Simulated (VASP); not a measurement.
# WS (Pm-3m) in VASP: a series of runs

WS is run at these levels: PBE, PBEsol, LDA; tasks: vibrations by perturbation theory, elastic constants.

All numbers are computed with VASP 6.6.1; they aren't measurements. Logs are shortened: lines on timing, memory, paths and dates and some standing lists are left out, and cuts for length are marked.

## Step 1: The cell of the first run

Symmetry: Pm-3m, No. 221, cubic system. The conventional cell has a = 3.008 Å, b = 3.008 Å, c = 3.008 Å, α = 90.00°, β = 90.00°, γ = 90.00°. W (site symmetry m-3m) has 8 S at 2.60 Å and 6 W at 3.01 Å within 3.4 Å. S (site symmetry m-3m) has 8 W at 2.60 Å and 6 S at 3.01 Å within 3.4 Å.

## Step 2: Vibrations by perturbation theory, PBE

Input file INCAR:

```
SYSTEM = WS
ALGO = Normal ; EDIFF = 1E-8
ENCUT = 520 ; GGA = PE
IBRION = 8 ; ISIF = 2
ISMEAR = -1 ; LASPH = .TRUE.
LCHARG = .FALSE. ; LREAL = .FALSE.
LWAVE = .FALSE. ; NELM = 80
NSW = 1 ; PREC = Accurate
SIGMA = 0.05
```

Input file KPOINTS:

```
k-points
0
G
  9 9 9
  0 0 0
```

Input file POSCAR:

```
WS
1.0
    3.0078900000      0.0000000000      0.0000000000
    0.0000000000      3.0078900000      0.0000000000
    0.0000000000      0.0000000000      3.0078900000
W S
1 1
Direct
    0.5000000000      0.5000000000      0.5000000000
    0.0000000000      0.0000000000      0.0000000000
```

Potentials or basis: VASP PAW PBE potentials, release 64 (W_sv, S).

On the command line:

```
cat potpaw_PBE.64/W_sv/POTCAR potpaw_PBE.64/S/POTCAR > POTCAR
mpirun -np 1 vasp_std > vasp.out
```

OUTCAR:

```text
SYSTEM = WS
   EDIFF = 1E-8
   ENCUT = 520
   GGA = PE
   IBRION = 8
   ISIF = 2
   ISMEAR = -1
   LASPH = .TRUE.
   LREAL = .FALSE.
   NELM = 80
   NSW = 1
   PREC = Accurate

 ion  position               nearest neighbor table
   1  0.500  0.500  0.500-   2 2.60   2 2.60   2 2.60   2 2.60   2 2.60   2 2.60   2 2.60   2 2.60

   2  0.000  0.000  0.000-   1 2.60   1 2.60   1 2.60   1 2.60   1 2.60   1 2.60   1 2.60   1 2.60

  LATTYP: Found a simple cubic cell.
 ALAT       =     3.0078900000

  Lattice vectors:

 A1 = (   3.0078900000,   0.0000000000,   0.0000000000)
 A2 = (   0.0000000000,   3.0078900000,   0.0000000000)
 A3 = (   0.0000000000,   0.0000000000,   3.0078900000)

Analysis of symmetry for initial positions (statically):
=====================================================================
 Subroutine PRICEL returns:
 Original cell was already a primitive cell.

 Routine SETGRP: Setting up the symmetry group for a
 simple cubic supercell.

 Subroutine GETGRP returns: Found 48 space group operations
 (whereof 48 operations were pure point group operations)
 out of a pool of 48 trial point group operations.

The static configuration has the point symmetry O_h .

Analysis of symmetry for dynamics (positions and initial velocities):
=====================================================================
 Subroutine PRICEL returns:
 Original cell was already a primitive cell.

 Routine SETGRP: Setting up the symmetry group for a
 simple cubic supercell.

 Subroutine GETGRP returns: Found 48 space group operations
 (whereof 48 operations were pure point group operations)
 out of a pool of 48 trial point group operations.

The dynamic configuration has the point symmetry O_h .

 Subroutine INISYM returns: Found 48 space group operations
 (whereof 48 operations are pure point group operations),
 and found     1 'primitive' translations

----------------------------------------------------------------------------------------

                                     Primitive cell

  volume of cell :      27.2136

  direct lattice vectors                    reciprocal lattice vectors
     3.007890000  0.000000000  0.000000000     0.332458966  0.000000000  0.000000000
     0.000000000  3.007890000  0.000000000     0.000000000  0.332458966  0.000000000
     0.000000000  0.000000000  3.007890000     0.000000000  0.000000000  0.332458966

  length of vectors
     3.007890000  3.007890000  3.007890000     0.332458966  0.332458966  0.332458966

  position of ions in fractional coordinates (direct lattice)
     0.500000000  0.500000000  0.500000000
     0.000000000  0.000000000  0.000000000

  ion indices of the primitive-cell ions
   primitive index   ion index
                 1           1
                 2           2

----------------------------------------------------------------------------------------

 KPOINTS: k-points

Automatic generation of k-mesh.
 Grid dimensions read from file:
 generate k-points for:    9    9    9

 Generating k-lattice:

  Cartesian coordinates                     Fractional coordinates (reciprocal lattice)
     0.036939885  0.000000000  0.000000000     0.111111111  0.000000000  0.000000000
     0.000000000  0.036939885  0.000000000     0.000000000  0.111111111  0.000000000
     0.000000000  0.000000000  0.036939885     0.000000000  0.000000000  0.111111111

  Length of vectors
     0.036939885  0.036939885  0.036939885

  Shift w.r.t. Gamma in fractional coordinates (k-lattice)
     0.000000000  0.000000000  0.000000000

 Subroutine IBZKPT returns following result:
 ===========================================

 Found     35 irreducible k-points:

 Following reciprocal coordinates:
            Coordinates               Weight
  0.000000  0.000000  0.000000      1.000000
  0.111111  0.000000  0.000000      6.000000
  0.222222  0.000000  0.000000      6.000000
  0.333333  0.000000  0.000000      6.000000
  0.444444  0.000000  0.000000      6.000000
  0.111111  0.111111  0.000000     12.000000
[... 16 lines left out ...]
  0.333333  0.333333  0.111111     24.000000
  0.444444  0.333333  0.111111     48.000000
 [... further k-points ...]
   k-points           NKPTS =     35   k-points in BZ     NKDIM =     35   number of bands    NBANDS=     14
   number of dos      NEDOS =    301   number of ions     NIONS =      2
[... 17 lines left out ...]
   LREAL  =      F    real-space projection
   EDIFFG = 0.1E-06   stopping-criterion for IOM
   NSW    =      1    number of steps for IOM
   IBRION =      8    ionic relax: 0-MD 1-quasi-New 2-CG
   NFREE  =      0    steps in history (QN), initial steepest desc. (CG)
   ISIF   =      2    stress and relaxation
   ISYM   =      2    0-nonsym 1-usesym 2-fastsym
   POTIM  = 0.5000    time-step for ionic-motion
   TEBEG  =    0.0;   TEEND  =   0.0 temperature during run
   PSTRESS=    0.0 pullay stress
   NELECT =      20.0000    total number of electrons
   NUPDOWN=      -1.0000    fix difference up-down
   EMIN   =  10.00;   EMAX   =-10.00  energy-range for DOS
   EFERMI =   0.00;   METHOD = LEGACY
   ISMEAR =    -1;   SIGMA  =   0.05  broadening in eV -4-tet -1-fermi 0-gaus
   EFERMI_NEDOS =   21; number of points for ismear=-14 and -15
   IALGO  =     38    algorithm
   IMIX   =      4    mixing-type and parameters
     AMIX     =   0.40;   BMIX     =  1.00
     AMIX_MAG =   1.60;   BMIX_MAG =  1.00
  volume/ion in A,a.u.               =      13.61        91.82
  Fermi-wavevector in a.u.,A,eV,Ry     =   1.477371  2.791826 29.696414  2.182625
  Thomas-Fermi vector in A             =   2.591783
   LORBIT       =      0    0 simple, 1 ext, 2 COOP (PROOUT), +10 PAW based schemes
   GGA     = PE    functional components
   LHFCALC =     F    Hartree Fock is set to
   AEXX    =    0.0000 exact exchange contribution
   IVDW    =     0    specifies the selected vdW correction
   LEPSILON=     F    determine dielectric tensor
   LRPA    =     F    only Hartree local field effects (RPA)
 non-spin polarized calculation
  energy-cutoff  :      520.00
  volume of cell :       27.21
 maximum number of plane-waves:       748
 NGX is ok and might be reduce to    24
   NGX = 11   NGY = 11   NGZ = 11

--------------------------------------- Ionic step        1  -------------------------------------------

 number of electron      19.9999996 magnetization

 Free energy of the ion-electron system (eV)
  ---------------------------------------------------
  ext. energy  EPLUGINS =         0.00000000
  ---------------------------------------------------
  free energy    TOTEN  =       -16.61493343 eV

  energy without entropy =      -16.60194387  energy(sigma->0) =      -16.60843865

 E-fermi :  12.6243     XC(G=0): -13.2535

 val. band max:       12.5826470250   @ k =   0.3333   0.2222   0.0000
 cond. band min:      12.6357294826   @ k =   0.2222   0.2222   0.0000
 fundamental gap:      0.0530824576
 Fermi energy:        12.6243312890

 k-point     1 :       0.0000    0.0000    0.0000
  band No.  band energies     occupation
      1     -61.8027      2.00000
      2     -25.8904      2.00000
      3     -25.8904      2.00000
      4     -25.8904      2.00000
      5      -4.9700      2.00000
      6       8.0704      2.00000
      7       8.0704      2.00000
      8       9.7656      2.00000
      9       9.7656      2.00000
     10       9.7656      2.00000
     11      13.8141      0.00000
     12      13.8141      0.00000
     13      13.8141      0.00000
     14      14.9949      0.00000
[... 377 lines left out ...]
      1     -61.7690      2.00000
      2     -26.2378      2.00000
      3     -26.1406      2.00000
      4     -25.8708      2.00000
      5      -2.3608      2.00000
      6       4.3960      2.00000
      7       5.6896      2.00000
      8       8.9029      2.00000
      9       9.6938      2.00000
     10      11.9011      2.00000
     11      12.4945      1.86120
     12      15.4761      0.00000
     13      15.6197      0.00000
     14      17.6857      0.00000

 [... further k-points ...]

------------------------ aborting loop because EDIFF is reached ----------------------------------------

  FORCE on cell =-STRESS in cart. coord.  units (eV):
  Direction    XX          YY          ZZ          XY          YZ          ZX
  --------------------------------------------------------------------------------------
  -------------------------------------------------------------------------------------
  Total        0.1313558      0.1313558      0.1313558     -0.0000000     -0.0000000     -0.0000000
  in kB        7.7334620      7.7334620      7.7334620     -0.0000000     -0.0000000     -0.0000000
  external PRESSURE =       7.7334620 kB  Pullay stress =       0.0000000 kB

 VOLUME and BASIS-vectors are now :
 -----------------------------------------------------------------------------
  energy-cutoff  :      520.00
  volume of cell :       27.21
      direct lattice vectors                 reciprocal lattice vectors
     3.007890000  0.000000000  0.000000000     0.332458966  0.000000000  0.000000000
     0.000000000  3.007890000  0.000000000     0.000000000  0.332458966  0.000000000
     0.000000000  0.000000000  3.007890000     0.000000000  0.000000000  0.332458966

 POSITION                                       TOTAL-FORCE (eV/Angst)
 -----------------------------------------------------------------------------------
      1.50395      1.50395      1.50395         0.000000      0.000000      0.000000
      0.00000      0.00000      0.00000         0.000000      0.000000      0.000000
 -----------------------------------------------------------------------------------
    total drift:                                0.000000     -0.000000     -0.000000

  FREE ENERGIE OF THE ION-ELECTRON SYSTEM (eV)
  ---------------------------------------------------
  free  energy   TOTEN  =       -16.6149334313 eV

  energy  without entropy=      -16.6019438671  energy(sigma->0) =      -16.60843865

[... ionic steps 2 to 3 ...]

--------------------------------------- Ionic step        4  -------------------------------------------

------------------------ aborting loop because EDIFF is reached ----------------------------------------

[... ionic steps 5 to 6 ...]

--------------------------------------- Ionic step        7  -------------------------------------------

 Free energy of the ion-electron system (eV)
  ---------------------------------------------------
  ---------------------------------------------------
  free energy    TOTEN  =        -0.09777559 eV

  energy without entropy =       -0.09777559

------------------------ aborting loop because EDIFF is reached ----------------------------------------

 INTERNAL STRAIN TENSOR  FOR ION    2  DIRECTION 1   (eV/Angst):
 -----------------------------------------------------------------------------
    -0.00696  0.00000 -0.00000
     0.00000  0.00584  0.00000
     0.00000  0.00000  0.00584

 INTERNAL STRAIN TENSOR FOR ION    2 for displacements in x,y,z  (eV/Angst):
          X           Y           Z          XY          YZ          ZX
  --------------------------------------------------------------------------------
  x     0.00000     0.00000     0.00000     0.00000     0.00000     0.00000
  y     0.00000     0.00000     0.00000     0.00000     0.00000     0.00000
  z     0.00000     0.00000     0.00000     0.00000     0.00000     0.00000

 SECOND DERIVATIVES (NOT SYMMETRIZED)
 ------------------------------------
               1X          1Y          1Z          2X          2Y          2Z
  1X    -3.624889    0.000000    0.000000    3.624889   -0.000000    0.000000
  1Y     0.000000   -3.624889   -0.000000   -0.000000    3.624889    0.000000
  1Z     0.000000    0.000000   -3.624889   -0.000000   -0.000000    3.624889
  2X     3.635052    0.000000   -0.000000   -3.635052   -0.000000    0.000000
  2Y     0.000000    3.635052   -0.000000   -0.000000   -3.635052    0.000000
  2Z     0.000000    0.000000    3.635052   -0.000000   -0.000000   -3.635052

 Eigenvectors and eigenvalues of the dynamical matrix
 ----------------------------------------------------

   1 f  =    5.703010 THz    35.833068 2PiTHz  190.231931 cm-1    23.585743 meV
             X         Y         Z           dx          dy          dz
      1.503945  1.503945  1.503945     0.384913    0.000000    0.000000
      0.000000  0.000000  0.000000    -0.922953    0.000000    0.000000
[... 21 lines left out ...]
   6 f/i=    0.002836 THz     0.017821 2PiTHz    0.094607 cm-1     0.011730 meV
             X         Y         Z           dx          dy          dz
      1.503945  1.503945  1.503945    -0.078176   -0.914895   -0.093263
      0.000000  0.000000  0.000000    -0.032603   -0.381552   -0.038895

--------------------------------------------------------------------------------------------------------

 ELASTIC MODULI CONTR FROM IONIC RELAXATION (kBar)
 Direction    XX          YY          ZZ          XY          YZ          ZX
 --------------------------------------------------------------------------------
 XX           0.0000      0.0000      0.0000      0.0000      0.0000      0.0000
 YY           0.0000      0.0000      0.0000      0.0000      0.0000      0.0000
 ZZ           0.0000      0.0000      0.0000      0.0000      0.0000      0.0000
 XY           0.0000      0.0000      0.0000      0.0000      0.0000      0.0000
 YZ           0.0000      0.0000      0.0000      0.0000      0.0000      0.0000
 ZX           0.0000      0.0000      0.0000      0.0000      0.0000      0.0000
 --------------------------------------------------------------------------------
```

Wall time 2.2 min (1 thread of Intel Xeon 8259CL, shared host); peak memory 0.21 GiB.

Results:

| Quantity | Value |
| --- | --- |
| Highest phonon frequency at Γ, LO-TO splitting left out | 190 cm⁻¹ |

Phonon frequencies in cm⁻¹ (negative: imaginary):
```tsv
q point	frequencies
(0.000, 0.000, 0.000)	0 0 0 190 190 190
```

Caveat: spin-orbit coupling is left out, which moves the levels of the heavy elements.

## Step 3: Vibrations by perturbation theory, PBEsol

Input file INCAR:

```
PREC = Accurate
ENCUT = 520
EDIFF = 1E-8
ISMEAR = -1
SIGMA = 0.05
LREAL = F
LASPH = T
NELM = 100
ALGO = Normal
ISIF = 2
LWAVE = F
LCHARG = T
GGA = PS
NBANDS = 17
IBRION = 8
NSW = 1
```

Input file KPOINTS:

```
regular mesh
0
Gamma
  9 9 9
```

POSCAR is that of step 2.

Potentials or basis: VASP PAW PBE potentials, release 64 (W_sv, S).

On the command line:

```
cat potpaw_PBE.64/W_sv/POTCAR potpaw_PBE.64/S/POTCAR > POTCAR
mpirun -np 1 vasp_std > vasp.out
```

OUTCAR:

```text
PREC = Accurate
   ENCUT = 520
   EDIFF = 1E-8
   ISMEAR = -1
   LREAL = F
   LASPH = T
   NELM = 100
   ISIF = 2
   GGA = PS
   IBRION = 8
   NSW = 1

 ion  position               nearest neighbor table
   1  0.500  0.500  0.500-   2 2.60   2 2.60   2 2.60   2 2.60   2 2.60   2 2.60   2 2.60   2 2.60

   2  0.000  0.000  0.000-   1 2.60   1 2.60   1 2.60   1 2.60   1 2.60   1 2.60   1 2.60   1 2.60

  LATTYP: Found a simple cubic cell.
 ALAT       =     3.0078900000

  Lattice vectors:
[... 736 lines left out ...]
               1X          1Y          1Z          2X          2Y          2Z
  1X    -3.409322   -0.000000   -0.000000    3.409322    0.000000    0.000000
  1Y    -0.000000   -3.409322   -0.000000    0.000000    3.409322    0.000000
  1Z    -0.000000   -0.000000   -3.409322    0.000000    0.000000    3.409322
  2X     3.418534   -0.000000    0.000000   -3.418534    0.000000    0.000000
  2Y    -0.000000    3.418534   -0.000000    0.000000   -3.418534    0.000000
  2Z    -0.000000   -0.000000    3.418534    0.000000    0.000000   -3.418534

 Eigenvectors and eigenvalues of the dynamical matrix
 ----------------------------------------------------

   1 f  =    5.530597 THz    34.749765 2PiTHz  184.480852 cm-1    22.872700 meV
             X         Y         Z           dx          dy          dz
      1.503945  1.503945  1.503945     0.384930    0.000000    0.000000
      0.000000  0.000000  0.000000    -0.922946    0.000000    0.000000
[... 21 lines left out ...]
   6 f/i=    0.002651 THz     0.016655 2PiTHz    0.088418 cm-1     0.010962 meV
             X         Y         Z           dx          dy          dz
      1.503945  1.503945  1.503945    -0.000000   -0.000000    0.922946
      0.000000  0.000000  0.000000     0.000000    0.000000    0.384930

--------------------------------------------------------------------------------------------------------

 ELASTIC MODULI CONTR FROM IONIC RELAXATION (kBar)
 Direction    XX          YY          ZZ          XY          YZ          ZX
 --------------------------------------------------------------------------------
 XX           0.0000      0.0000      0.0000      0.0000      0.0000      0.0000
 YY           0.0000      0.0000      0.0000      0.0000      0.0000      0.0000
 ZZ           0.0000      0.0000      0.0000      0.0000      0.0000      0.0000
 XY           0.0000      0.0000      0.0000      0.0000      0.0000      0.0000
 YZ           0.0000      0.0000      0.0000      0.0000      0.0000      0.0000
 ZX           0.0000      0.0000      0.0000      0.0000      0.0000      0.0000
 --------------------------------------------------------------------------------
```

OSZICAR:

```text
N       E                     dE             d eps       ncg     rms          rms(c)
DAV:   1     0.154195017229E+03    0.15420E+03   -0.11818E+04  1206   0.127E+03
DAV:   2    -0.138291218741E+02   -0.16802E+03   -0.16350E+03  1402   0.349E+02
DAV:   3    -0.186839311387E+02   -0.48548E+01   -0.47942E+01  1348   0.563E+01
DAV:   4    -0.187253173646E+02   -0.41386E-01   -0.41350E-01  1437   0.544E+00
[... 50 lines left out ...]
RMM:  12    -0.969563228654E-01   -0.21243E-08   -0.36662E-07  4516   0.644E-05    0.676E-07
RMM:  13    -0.969563266015E-01   -0.37361E-08   -0.40182E-07  3045   0.627E-05    0.262E-07
RMM:  14    -0.969563267323E-01   -0.13075E-09   -0.37186E-07  2004   0.622E-05    0.129E-07
RMM:  15    -0.969563270469E-01   -0.31464E-09   -0.38053E-07  1836   0.621E-05    0.814E-08
 Linear response finished
```

stdout:

```text
POSCAR found type information on POSCAR W S
 POSCAR found :  2 types and       2 ions
 scaLAPACK will be used
 -----------------------------------------------------------------------------
|                                                                             |
|                                                                             |
|     You enforced a specific xc type in the INCAR file but a different       |
|     I HOPE YOU KNOW WHAT YOU ARE DOING!                                     |
|                                                                             |
 -----------------------------------------------------------------------------

 LDA part: xc-table for (Slater+PW92), standard interpolation
 POSCAR, INCAR and KPOINTS ok, starting setup
 FFT: planning ... GRIDC
 FFT: planning ... GRID_SOFT
 FFT: planning ... GRID
 WAVECAR not read
 entering main loop
 Linear response reoptimize wavefunctions to high precision
 Linear response DOF=           2
 Linear response progress:
 first order change of Fermi-energy   0.10175E-02
 force on displaced ion       1 direction 1 :  -3.409  -0.000   0.000
 Linear response progress:
 first order change of Fermi-energy  -0.11126E-03
 force on displaced ion       2 direction 1 :  -3.419  -0.000   0.000
 Linear response finished
```

Run time: 2.3 min. Hardware: 1 thread of Intel Xeon 8259CL, shared host; peak memory 0.22 GiB.

Results:

| Property | Result |
| --- | --- |
| Highest phonon frequency at Γ, LO-TO splitting left out | 184 cm⁻¹ |

Phonon frequencies in cm⁻¹ (negative: imaginary):
| q point | frequencies |
| --- | --- |
| (0.000, 0.000, 0.000) | 0 0 0 184 184 184 |

Caveat: the cell stands under pressure or tension, which shifts response properties; the PAW data sets were made with another functional, which shifts forces and pressure a little; spin-orbit coupling is left out, which moves the levels of the heavy elements.

(Part 1 of 2 ends here.)
